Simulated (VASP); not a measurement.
# PW (CsCl type) (Pm-3m) in VASP: further runs

The runs below take PW (CsCl type) through single point, with PBE.

All numbers are computed with VASP 6.6.1; they aren't measurements. Logs are shortened: lines on timing, memory, paths and dates and some standing lists are left out, and cuts for length are marked.

## Step 1: The cell of the first run

Symmetry: Pm-3m, No. 221, cubic system. The conventional cell has a = 2.469 Å, b = 2.469 Å, c = 2.469 Å, α = 90.00°, β = 90.00°, γ = 90.00°. Within 2.8 Å of W (site symmetry m-3m) lie 8 P at 2.14 Å and 6 W at 2.47 Å. Within 2.8 Å of P (site symmetry m-3m) lie 8 W at 2.14 Å and 6 P at 2.47 Å.

## Step 2: Single point, PBE (7.53 Å³/atom)

INCAR reads:

```
SYSTEM = PW
PREC = Accurate
ENCUT = 500
EDIFF = 1E-6
ISMEAR = -1
SIGMA = 0.1
LREAL = .False.
LASPH = .True.
NELM = 120
ALGO = Normal
ISIF = 2
LWAVE = .False.
LCHARG = .False.
GGA = PE
NBANDS = 16
GGA_COMPAT = .False.
```

KPOINTS reads:

```
regular mesh
0
Gamma
  13 13 13
  0 0 0
```

POSCAR reads:

```
PW
1.0
    2.4693140685      0.0000000000      0.0000000000
    0.0000000000      2.4693140685      0.0000000000
    0.0000000000      0.0000000000      2.4693140685
W P
1 1
Direct
    0.0000000000      0.0000000000      0.0000000000
    0.5000000000      0.5000000000      0.5000000000
```

Potentials or basis: VASP PAW PBE potentials, release 64 (W_sv, P).

Command:

```console
$ cat potpaw_PBE.64/W_sv/POTCAR potpaw_PBE.64/P/POTCAR > POTCAR
$ mpirun -np 1 vasp_std > vasp.out
```

OUTCAR:

```text
SYSTEM = PW
   PREC = Accurate
   ENCUT = 500
   EDIFF = 1E-6
   ISMEAR = -1
   LREAL = .False.
   LASPH = .True.
   NELM = 120
   ISIF = 2
   GGA = PE

 ion  position               nearest neighbor table
   1  0.000  0.000  0.000-   2 2.14   2 2.14   2 2.14   2 2.14   2 2.14   2 2.14   2 2.14   2 2.14

   2  0.500  0.500  0.500-   1 2.14   1 2.14   1 2.14   1 2.14   1 2.14   1 2.14   1 2.14   1 2.14

  LATTYP: Found a simple cubic cell.
 ALAT       =     2.4693140685

  Lattice vectors:

 A1 = (   2.4693140685,   0.0000000000,   0.0000000000)
 A2 = (   0.0000000000,   2.4693140685,   0.0000000000)
 A3 = (   0.0000000000,   0.0000000000,   2.4693140685)

Analysis of symmetry for initial positions (statically):
=====================================================================
 Subroutine PRICEL returns:
 Original cell was already a primitive cell.

 Routine SETGRP: Setting up the symmetry group for a
 simple cubic supercell.

 Subroutine GETGRP returns: Found 48 space group operations
 (whereof 48 operations were pure point group operations)
 out of a pool of 48 trial point group operations.

The static configuration has the point symmetry O_h .

Analysis of symmetry for dynamics (positions and initial velocities):
=====================================================================
 Subroutine PRICEL returns:
 Original cell was already a primitive cell.

 Routine SETGRP: Setting up the symmetry group for a
 simple cubic supercell.

 Subroutine GETGRP returns: Found 48 space group operations
 (whereof 48 operations were pure point group operations)
 out of a pool of 48 trial point group operations.

The dynamic configuration has the point symmetry O_h .

 Subroutine INISYM returns: Found 48 space group operations
 (whereof 48 operations are pure point group operations),
 and found     1 'primitive' translations

----------------------------------------------------------------------------------------

                                     Primitive cell

  volume of cell :      15.0567

  direct lattice vectors                    reciprocal lattice vectors
     2.469314069  0.000000000  0.000000000     0.404970762  0.000000000  0.000000000
     0.000000000  2.469314069  0.000000000     0.000000000  0.404970762  0.000000000
     0.000000000  0.000000000  2.469314069     0.000000000  0.000000000  0.404970762

  length of vectors
     2.469314069  2.469314069  2.469314069     0.404970762  0.404970762  0.404970762

  position of ions in fractional coordinates (direct lattice)
     0.000000000  0.000000000  0.000000000
     0.500000000  0.500000000  0.500000000

  ion indices of the primitive-cell ions
   primitive index   ion index
                 1           1
                 2           2

----------------------------------------------------------------------------------------

 KPOINTS: regular mesh

Automatic generation of k-mesh.
 Grid dimensions read from file:
 generate k-points for:   13   13   13

 Generating k-lattice:

  Cartesian coordinates                     Fractional coordinates (reciprocal lattice)
     0.031151597  0.000000000  0.000000000     0.076923077  0.000000000  0.000000000
     0.000000000  0.031151597  0.000000000     0.000000000  0.076923077  0.000000000
     0.000000000  0.000000000  0.031151597     0.000000000  0.000000000  0.076923077

  Length of vectors
     0.031151597  0.031151597  0.031151597

  Shift w.r.t. Gamma in fractional coordinates (k-lattice)
     0.000000000  0.000000000  0.000000000

 Subroutine IBZKPT returns following result:
 ===========================================

 Found     84 irreducible k-points:

 Following reciprocal coordinates:
            Coordinates               Weight
  0.000000  0.000000  0.000000      1.000000
  0.076923  0.000000  0.000000      6.000000
  0.153846  0.000000  0.000000      6.000000
  0.230769  0.000000  0.000000      6.000000
  0.307692  0.000000  0.000000      6.000000
  0.384615  0.000000  0.000000      6.000000
[... 16 lines left out ...]
  0.307692  0.307692  0.000000     12.000000
  0.384615  0.307692  0.000000     24.000000
 [... further k-points ...]
   k-points           NKPTS =     84   k-points in BZ     NKDIM =     84   number of bands    NBANDS=     16
   number of dos      NEDOS =    301   number of ions     NIONS =      2
   total plane-waves  NPLWV =   5832
   dimension x,y,z NGX =    18 NGY =   18 NGZ =   18
   dimension x,y,z NGXF=    36 NGYF=   36 NGZF=   36
   ions per type =               1   1
   NGX,Y,Z   is equivalent  to a cutoff of  12.12, 12.12, 12.12 a.u.
   NGXF,Y,Z  is equivalent  to a cutoff of  24.24, 24.24, 24.24 a.u.
 SYSTEM =  PW
   PREC   = accura    normal or accurate (medium, high low for compatibility)
   ISTART =      0    job   : 0-new  1-cont  2-samecut
   ICHARG =      2    charge: 1-file 2-atom 10-const
   ISPIN  =      1    spin polarized calculation?
   LNONCOLLINEAR =      F non collinear calculations
   LSORBIT =      F    spin-orbit coupling
   LASPH  =      T    aspherical Exc in radial PAW
   ENCUT  =  500.0 eV  36.75 Ry    6.06 a.u.   4.50  4.50  4.50*2*pi/ulx,y,z
   NELM   =    120;   NELMIN=  2; NELMDL= -5     # of ELM steps
   EDIFF  = 0.1E-05   stopping-criterion for ELM
   LREAL  =      F    real-space projection
[... 7 lines left out ...]
   TEBEG  =    0.0;   TEEND  =   0.0 temperature during run
   PSTRESS=    0.0 pullay stress
   NELECT =      19.0000    total number of electrons
   NUPDOWN=      -1.0000    fix difference up-down
   EMIN   =  10.00;   EMAX   =-10.00  energy-range for DOS
   EFERMI =   0.00;   METHOD = LEGACY
   ISMEAR =    -1;   SIGMA  =   0.10  broadening in eV -4-tet -1-fermi 0-gaus
   EFERMI_NEDOS =   21; number of points for ismear=-14 and -15
   IALGO  =     38    algorithm
   IMIX   =      4    mixing-type and parameters
     AMIX     =   0.40;   BMIX     =  1.00
     AMIX_MAG =   1.60;   BMIX_MAG =  1.00
  volume/ion in A,a.u.               =       7.53        50.80
  Fermi-wavevector in a.u.,A,eV,Ry     =   1.769089  3.343094 42.581829  3.129676
  Thomas-Fermi vector in A             =   2.836147
   LORBIT       =      0    0 simple, 1 ext, 2 COOP (PROOUT), +10 PAW based schemes
   GGA     = PE    functional components
   LHFCALC =     F    Hartree Fock is set to
   AEXX    =    0.0000 exact exchange contribution
   IVDW    =     0    specifies the selected vdW correction
   LEPSILON=     F    determine dielectric tensor
   LRPA    =     F    only Hartree local field effects (RPA)
 non-spin polarized calculation
  energy-cutoff  :      500.00
  volume of cell :       15.06
 maximum number of plane-waves:       393
 NGX is ok and might be reduce to    18
   NGX =  9   NGY =  9   NGZ =  9

 number of electron      19.0000009 magnetization

 Free energy of the ion-electron system (eV)
  ---------------------------------------------------
  ext. energy  EPLUGINS =         0.00000000
  ---------------------------------------------------
  free energy    TOTEN  =        -5.86363537 eV

  energy without entropy =       -5.84157222  energy(sigma->0) =       -5.85260379

 E-fermi :  23.2552     XC(G=0): -16.5405

 val. band max:       23.1989488350   @ k =   0.3846   0.3077   0.3077
 cond. band min:      23.2679407679   @ k =   0.0769   0.0769   0.0000
 fundamental gap:      0.0689919329
 Fermi energy:        23.2552443637

 k-point     1 :       0.0000    0.0000    0.0000
  band No.  band energies     occupation
      1     -50.0734      2.00000
      2     -13.9891      2.00000
      3     -13.9891      2.00000
      4     -13.9891      2.00000
      5       3.1604      2.00000
      6      13.7963      2.00000
[... 8 lines left out ...]
     15      36.2857      0.00000
     16      42.1174      0.00000

 k-point     2 :       0.0769    0.0000    0.0000
  band No.  band energies     occupation
      1     -50.0584      2.00000
      2     -14.2018      2.00000
      3     -13.9711      2.00000
      4     -13.9711      2.00000
      5       3.4298      2.00000
      6      13.9136      2.00000
[... 8 lines left out ...]
     15      36.6613      0.00000
     16      42.5597      0.00000

 k-point     3 :       0.1538    0.0000    0.0000
  band No.  band energies     occupation
      1     -50.0168      2.00000
      2     -14.7597      2.00000
      3     -13.9206      2.00000
      4     -13.9206      2.00000
      5       4.1668      2.00000
      6      14.2580      2.00000
[... 8 lines left out ...]
     15      37.4475      0.00000
     16      43.9159      0.00000

 k-point     4 :       0.2308    0.0000    0.0000
  band No.  band energies     occupation
      1     -49.9576      2.00000
      2     -15.4817      2.00000
      3     -13.8486      2.00000
      4     -13.8486      2.00000
      5       5.2241      2.00000
      6      14.4958      2.00000
[... 8 lines left out ...]
     15      38.1466      0.00000
     16      43.4849      0.00000

 k-point     5 :       0.3077    0.0000    0.0000
  band No.  band energies     occupation
      1     -49.8943      2.00000
      2     -16.1828      2.00000
      3     -13.7709      2.00000
      4     -13.7709      2.00000
      5       6.4768      2.00000
      6      13.8785      2.00000
[... 8 lines left out ...]
     15      38.4841      0.00000
     16      41.6904      0.00000

 k-point     6 :       0.3846    0.0000    0.0000
  band No.  band energies     occupation
      1     -49.8413      2.00000
      2     -16.7228      2.00000
      3     -13.7055      2.00000
      4     -13.7055      2.00000
      5       7.8421      2.00000
      6      12.6798      2.00000
[... 8 lines left out ...]
     15      38.0549      0.00000
     16      40.0095      0.00000

 k-point     7 :       0.4615    0.0000    0.0000
  band No.  band energies     occupation
      1     -49.8113      2.00000
      2     -17.0139      2.00000
      3     -13.6682      2.00000
      4     -13.6682      2.00000
      5       9.1640      2.00000
      6      11.3589      2.00000
[... 8 lines left out ...]
     15      36.4991      0.00000
     16      38.8488      0.00000

 k-point     8 :       0.0769    0.0769    0.0000
  band No.  band energies     occupation
      1     -50.0435      2.00000
      2     -14.2129      2.00000
      3     -14.1511      2.00000
      4     -13.9530      2.00000
      5       3.6944      2.00000
      6      14.0561      2.00000
[... 8 lines left out ...]
     15      36.2023      0.00000
     16      42.9552      0.00000

 k-point     9 :       0.1538    0.0769    0.0000
  band No.  band energies     occupation
      1     -50.0020      2.00000
      2     -14.7404      2.00000
      3     -14.1224      2.00000
      4     -13.9026      2.00000
      5       4.4176      2.00000
      6      14.3690      2.00000
[... 8 lines left out ...]
     15      36.9701      0.00000
     16      43.8933      0.00000
[... 172 lines left out ...]
 k-point    19 :       0.2308    0.2308    0.0000
  band No.  band energies     occupation
      1     -49.8451      2.00000
      2     -15.3803      2.00000
      3     -15.1467      2.00000
      4     -13.7094      2.00000
      5       6.8584      2.00000
      6      13.7219      2.00000
[... 8 lines left out ...]
     15      37.6472      0.00000
     16      38.3535      0.00000

 k-point    20 :       0.3077    0.2308    0.0000
  band No.  band energies     occupation
      1     -49.7835      2.00000
      2     -15.9502      2.00000
      3     -15.1286      2.00000
      4     -13.6326      2.00000
      5       7.6793      2.00000
      6      12.8938      2.00000
[... 8 lines left out ...]
     15      38.2031      0.00000
     16      39.2308      0.00000

 k-point    21 :       0.3846    0.2308    0.0000
  band No.  band energies     occupation
      1     -49.7320      2.00000
      2     -16.4613      2.00000
      3     -15.0361      2.00000
      4     -13.5680      2.00000
      5       8.3600      2.00000
      6      12.1941      2.00000
[... 8 lines left out ...]
     15      36.6712      0.00000
     16      40.5952      0.00000

 k-point    22 :       0.4615    0.2308    0.0000
  band No.  band energies     occupation
      1     -49.7028      2.00000
      2     -16.7397      2.00000
      3     -14.9807      2.00000
      4     -13.5311      2.00000
      5       8.7490      2.00000
      6      11.8222      2.00000
[... 8 lines left out ...]
     15      35.2051      0.00000
     16      40.2631      0.00000

 k-point    23 :       0.3077    0.3077    0.0000
  band No.  band energies     occupation
      1     -49.7229      2.00000
      2     -15.8941      2.00000
      3     -15.7028      2.00000
      4     -13.5563      2.00000
      5       7.9355      2.00000
      6      12.6044      2.00000
[... 8 lines left out ...]
     15      37.0146      0.00000
     16      39.9132      0.00000

 k-point    24 :       0.3846    0.3077    0.0000
  band No.  band energies     occupation
      1     -49.6722      2.00000
      2     -16.3148      2.00000
      3     -15.6743      2.00000
      4     -13.4921      2.00000
      5       7.8782      2.00000
      6      12.7552      2.00000
[... 8 lines left out ...]
     15      35.7672      0.00000
     16      42.0798      0.00000

 [... further k-points ...]

------------------------ aborting loop because EDIFF is reached ----------------------------------------

  FORCE on cell =-STRESS in cart. coord.  units (eV):
  Direction    XX          YY          ZZ          XY          YZ          ZX
  --------------------------------------------------------------------------------------
  -------------------------------------------------------------------------------------
  Total       52.0633715     52.0633715     52.0633715      0.0000000     -0.0000000      0.0000000
  in kB     5540.0524780   5540.0524780   5540.0524780      0.0000000     -0.0000000      0.0000000
  external PRESSURE =    5540.0524780 kB  Pullay stress =       0.0000000 kB

 VOLUME and BASIS-vectors are now :
 -----------------------------------------------------------------------------
  energy-cutoff  :      500.00
  volume of cell :       15.06
      direct lattice vectors                 reciprocal lattice vectors
     2.469314069  0.000000000  0.000000000     0.404970762  0.000000000  0.000000000
     0.000000000  2.469314069  0.000000000     0.000000000  0.404970762  0.000000000
     0.000000000  0.000000000  2.469314069     0.000000000  0.000000000  0.404970762

 POSITION                                       TOTAL-FORCE (eV/Angst)
 -----------------------------------------------------------------------------------
      0.00000      0.00000      0.00000         0.000000      0.000000      0.000000
      1.23466      1.23466      1.23466         0.000000      0.000000      0.000000
 -----------------------------------------------------------------------------------
    total drift:                                0.000000     -0.000000     -0.000000

  FREE ENERGIE OF THE ION-ELECTRON SYSTEM (eV)
  ---------------------------------------------------
  free  energy   TOTEN  =        -5.8636353660 eV

  energy  without entropy=       -5.8415722226  energy(sigma->0) =       -5.85260379
```

Wall time 7.6 s (1 thread of AMD EPYC 9R45 (Zen 5), shared host); peak memory 0.1 GiB.

Results:

```
Free energy            : -5.8636 eV
Pressure               : 554.0 GPa
Band gap on the k mesh : zero (an odd number of electrons rules out a gap without spin polarisation)
```

Caveat: the cell stands under pressure; spin-orbit coupling is left out, which moves the levels of the heavy elements.

## Step 3: Single point, PBE (8.90 Å³/atom)

This run uses another cell than the first one, of 8.90 Å³/atom.

INCAR reads:

```
  PREC = Accurate
  ENCUT = 500
  EDIFF = 1E-6
  ISMEAR = -1
  SIGMA = 0.1
  LREAL = F
  LASPH = T
  NELM = 120
  ALGO = Normal
  ISIF = 2
  LWAVE = F
  LCHARG = T
  GGA = PE
  LELF = T
  LVHAR = T
  NBANDS = 16
  GGA_COMPAT = F
```

KPOINTS reads:

```
regular mesh
0
Gamma
  13 13 13
```

POSCAR reads:

```
PW
1.0
    2.6107175369      0.0000000000      0.0000000000
    0.0000000000      2.6107175369      0.0000000000
    0.0000000000      0.0000000000      2.6107175369
W P
1 1
Direct
    0.0000000000      0.0000000000      0.0000000000
    0.5000000000      0.5000000000      0.5000000000
```

Potentials or basis: VASP PAW PBE potentials, release 64 (W_sv, P).

Command:

```console
$ cat potpaw_PBE.64/W_sv/POTCAR potpaw_PBE.64/P/POTCAR > POTCAR
$ mpirun -np 1 vasp_std > vasp.out
```

Run time: 9.9 s. Hardware: 1 thread of AMD EPYC 9R45 (Zen 5), shared host; peak memory 0.11 GiB.

The run converged. Its results:

```yaml
Free_energy: -12.7628 eV
Pressure: 283.1 GPa
Band_gap_on_the_k_mesh: zero (an odd number of electrons rules out a gap without spin polarisation)
```

Levels at points of the mesh, in eV from the Fermi level:
```tsv
k point	band 5	band 6	band 7	band 8	band 9	band 10	band 11	band 12	band 13	band 14
(0.00, 0.00, 0.00)	-18.62	-7.49	-7.49	1.17	1.17	1.17	2.62	2.62	2.62	12.29
```

Caveat: the cell stands under pressure; spin-orbit coupling is left out, which moves the levels of the heavy elements.

## Step 4: Single point, PBE (10.27 Å³/atom)

This run uses another cell than the first one, of 10.27 Å³/atom.

INCAR reads:

```
PREC     = Accurate       # precision mode
ENCUT    = 500            # plane-wave cutoff, eV
EDIFF    = 1E-6           # SCF threshold, eV
ISMEAR   = -1             # smearing method
SIGMA    = 0.1            # smearing width, eV
LREAL    = False          # projectors in reciprocal space
LASPH    = True           # aspherical terms in the spheres
NELM     = 120            # most SCF steps
ALGO     = Normal         # electronic algorithm
ISIF     = 2              # what is computed and relaxed
LWAVE    = False          # write WAVECAR
LCHARG   = False          # write CHGCAR
GGA      = PE             # functional
NBANDS   = 16             # bands
GGA_COMPAT= False
```

KPOINTS is that of step 3.

POSCAR reads:

```
PW
1.0
    2.7382673958      0.0000000000      0.0000000000
    0.0000000000      2.7382673958      0.0000000000
    0.0000000000      0.0000000000      2.7382673958
W P
1 1
Direct
    0.0000000000      0.0000000000      0.0000000000
    0.5000000000      0.5000000000      0.5000000000
```

Command:

```console
$ cat potpaw_PBE.64/W_sv/POTCAR potpaw_PBE.64/P/POTCAR > POTCAR
$ mpirun -np 1 vasp_std > vasp.out
```

Wall time 9.5 s (1 thread of AMD EPYC 9R45 (Zen 5), shared host); peak memory 0.11 GiB.

The run converged. Its results:

```yaml
Free_energy: -16.2545 eV
Pressure: 139.8 GPa
Band_gap_on_the_k_mesh: zero (an odd number of electrons rules out a gap without spin polarisation)
```

Levels at points of the mesh, in eV from the Fermi level:
| k point | band 6 | band 7 | band 8 | band 9 | band 10 | band 11 | band 12 | band 13 |
| --- | --- | --- | --- | --- | --- | --- | --- | --- |
| (0.00, 0.00, 0.00) | -6.20 | -6.20 | 0.60 | 0.60 | 0.60 | 2.25 | 2.25 | 2.25 |

Caveat: the cell stands under pressure; spin-orbit coupling is left out, which moves the levels of the heavy elements.

## Step 5: Summary

| cell | gap on the mesh (eV) | pressure (GPa) |
| --- | --- | --- |
| a = 2.469 Å, 2 atoms | none | 554.0 |
| a = 2.611 Å, 2 atoms | none | 283.1 |
| a = 2.738 Å, 2 atoms | none | 139.8 |

Alike in all rows: task single point; level PBE; potentials or basis VASP PAW PBE potentials, release 64 (W_sv, P); no spin polarisation; k mesh 13 × 13 × 13; cutoff (eV) 500; smearing fermi-dirac 0.1 eV.

Caveats: the cell stands under pressure; spin-orbit coupling is left out, which moves the levels of the heavy elements.

Total energies depend on the potentials used, so only differences within one code and one set of settings carry meaning.
